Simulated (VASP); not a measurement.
OSZICAR of a VASP run on SrSe (rock salt):

OSZICAR:
```
       N       E                     dE             d eps       ncg     rms          rms(c)
DAV:   1     0.305546480555E+02    0.30555E+02   -0.74502E+03   480   0.121E+03
DAV:   2    -0.464793094174E+02   -0.77034E+02   -0.72376E+02   596   0.213E+02
DAV:   3    -0.515546691445E+02   -0.50754E+01   -0.50418E+01   740   0.489E+01
DAV:   4    -0.517241438717E+02   -0.16947E+00   -0.16911E+00   688   0.799E+00
DAV:   5    -0.517266216490E+02   -0.24778E-02   -0.24775E-02   676   0.849E-01    0.118E+01
DAV:   6    -0.460682508622E+02    0.56584E+01   -0.27853E+00   576   0.121E+01    0.101E+01
DAV:   7    -0.473839124188E+02   -0.13157E+01   -0.10763E+00   544   0.119E+01    0.190E+00
DAV:   8    -0.471634694929E+02    0.22044E+00   -0.66410E-01   908   0.731E+00    0.273E+00
DAV:   9    -0.468397289153E+02    0.32374E+00   -0.33026E-01   484   0.641E+00    0.135E+00
DAV:  10    -0.469529452276E+02   -0.11322E+00   -0.15083E-01   732   0.395E+00    0.125E+00
DAV:  11    -0.469654103577E+02   -0.12465E-01   -0.24762E-02   512   0.226E+00    0.102E+00
DAV:  12    -0.469682993317E+02   -0.28890E-02   -0.24112E-02   504   0.222E+00    0.611E-01
DAV:  13    -0.469904276941E+02   -0.22128E-01   -0.10411E-02   524   0.151E+00    0.367E-01
DAV:  14    -0.470110084021E+02   -0.20581E-01   -0.16528E-02   500   0.181E+00    0.251E-01
DAV:  15    -0.470113048078E+02   -0.29641E-03   -0.19956E-03   644   0.550E-01    0.277E-02
DAV:  16    -0.470113387783E+02   -0.33970E-04   -0.10306E-04   676   0.907E-02    0.340E-02
DAV:  17    -0.470116156441E+02   -0.27687E-03   -0.12387E-04   540   0.144E-01    0.385E-02
DAV:  18    -0.470116127342E+02    0.29099E-05   -0.30343E-04   724   0.205E-01    0.433E-02
DAV:  19    -0.470115746679E+02    0.38066E-04   -0.63910E-05   528   0.114E-01    0.488E-02
DAV:  20    -0.470116418291E+02   -0.67161E-04   -0.67813E-05   520   0.120E-01    0.167E-02
DAV:  21    -0.470116459431E+02   -0.41140E-05   -0.10220E-05   528   0.508E-02    0.111E-02
DAV:  22    -0.470116459234E+02    0.19716E-07   -0.57171E-06   528   0.379E-02    0.138E-02
DAV:  23    -0.470116520711E+02   -0.61477E-05   -0.72926E-06   516   0.448E-02    0.310E-03
DAV:  24    -0.470116508830E+02    0.11881E-05   -0.21567E-06   528   0.225E-02    0.719E-04
DAV:  25    -0.470116493993E+02    0.14837E-05   -0.29036E-07   576   0.873E-03    0.104E-03
DAV:  26    -0.470116498746E+02   -0.47531E-06   -0.72412E-08   368   0.423E-03    0.666E-04
DAV:  27    -0.470116498517E+02    0.22982E-07   -0.66654E-08   368   0.422E-03
   1 F= -.47011650E+02 E0= -.47011650E+02  d E =-.183498E-11
```

Question: Which electronic solver shows in the log?

Answer: It is blocked Davidson (ALGO = Normal, or the opening steps of other solvers). The INCAR had ALGO = Normal.

Question: Can the final energy be trusted as converged?

Answer: The run converged. It stopped with EDIFF = 1E-7, NELM = 100 (SCAN meta-GGA, plane waves, VASP's PBE PAW potentials (set 64)).

The compound is SrSe in the rock salt structure. This cell is one point of a volume scan, at 1.06 of the reference volume.
